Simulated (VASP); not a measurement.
Output of a VASP run:

OSZICAR:
```
       N       E                     dE             d eps       ncg     rms          rms(c)
DAV:   1     0.928838588763E+02    0.92884E+02   -0.85333E+03   769   0.150E+03
DAV:   2    -0.836370411481E+00   -0.93720E+02   -0.91751E+02   784   0.336E+02
DAV:   3    -0.816524354897E+01   -0.73289E+01   -0.71959E+01   947   0.855E+01
DAV:   4    -0.834235265799E+01   -0.17711E+00   -0.17706E+00   890   0.150E+01
DAV:   5    -0.834924599705E+01   -0.68933E-02   -0.68931E-02  1093   0.275E+00    0.378E+00
DAV:   6    -0.810066727307E+01    0.24858E+00   -0.20801E-01   884   0.222E+00    0.214E+00
DAV:   7    -0.801516853444E+01    0.85499E-01   -0.21874E-01   874   0.361E+00    0.395E-01
DAV:   8    -0.801502192553E+01    0.14661E-03   -0.11497E-02   909   0.131E+00    0.156E-01
DAV:   9    -0.801499097750E+01    0.30948E-04   -0.68668E-04   929   0.331E-01    0.308E-02
DAV:  10    -0.801497102314E+01    0.19954E-04   -0.92207E-05   859   0.743E-02    0.119E-02
DAV:  11    -0.801497119415E+01   -0.17101E-06   -0.58310E-06   950   0.271E-02
   1 F= -.39524970E+01 E0= -.39526273E+01  d E =-.395250E+01
```

OUTCAR:
```
------------------------ aborting loop because EDIFF is reached ----------------------------------------
  FORCE on cell =-STRESS in cart. coord.  units (eV):
  Direction    XX          YY          ZZ          XY          YZ          ZX
  --------------------------------------------------------------------------------------
  Total        4.1129572      4.1129572      4.1129572      0.0000000      0.0000000      0.0000000
  in kB      101.2426667    101.2426667    101.2426667      0.0000000      0.0000000      0.0000000
  external PRESSURE =       1.2426667 kB  Pullay stress =     100.0000000 kB
  volume of cell :       65.09
      direct lattice vectors                 reciprocal lattice vectors
     0.000000000  3.192692313  3.192692313    -0.156607637  0.156607637  0.156607637
     3.192692313  0.000000000  3.192692313     0.156607637 -0.156607637  0.156607637
     3.192692313  3.192692313  0.000000000     0.156607637  0.156607637 -0.156607637
  FREE ENERGIE OF THE ION-ELECTRON SYSTEM (eV)
  ---------------------------------------------------
  free  energy   TOTEN  =        -8.0149711942 eV

  energy  without entropy=       -8.0153618910  energy(sigma->0) =       -8.01510143
  enthalpy is  TOTEN    =        -3.9524970201 eV   P V=        4.0624741741

 reached required accuracy - stopping structural energy minimisation
```
(Selected blocks of OUTCAR.)

File POSCAR:
```
Mg2Sn
1
    0.0000000000     3.1926923130     3.1926923130
    3.1926923130     0.0000000000     3.1926923130
    3.1926923130     3.1926923130    -0.0000000000
Mg Sn
2 1
Direct
  0.2500000000   0.2500000000   0.2500000000
  0.7500000000   0.7500000000   0.7500000000
  0.0000000000   0.0000000000   0.0000000000
```

Write an INCAR and KPOINTS that could have produced this output.

This is not unique; one that fits is the input of the run itself, PBEsol GGA, plane waves, VASP's PBE PAW potentials (set 64).

INCAR:
```
SYSTEM  =  Mg2Sn
LREAL  =  F   # projection in real space or not
NELM  =  100   # most electronic steps
LWAVE  =  F
IBRION  =  2
SIGMA  =  0.1   # width (eV)
EDIFF  =  1E-6   # SCF stop (eV)
ALGO  =  Normal
EDIFFG  =  -0.02   # ionic stop
PSTRESS  =  100   # kbar
ISIF  =  3   # ions, shape and volume
ENCUT  =  500
LASPH  =  T   # aspherical one-centre terms
LMAXMIX  =  4   # l cut-off of mixed one-centre charges
PREC  =  Accurate
ISMEAR  =  1   # Methfessel-Paxton
GGA  =  PS   # PBEsol
NSW  =  40   # most ionic steps
LCHARG  =  F
```

KPOINTS:
```
Automatic
0
gamma
 8 8 8
```

POTCAR, in this order: Mg Sn_d (PBE.64 set). Program: vasp_std.

The compound is Mg2Sn in the antifluorite structure. It was relaxed first under an external pressure of 10 GPa.
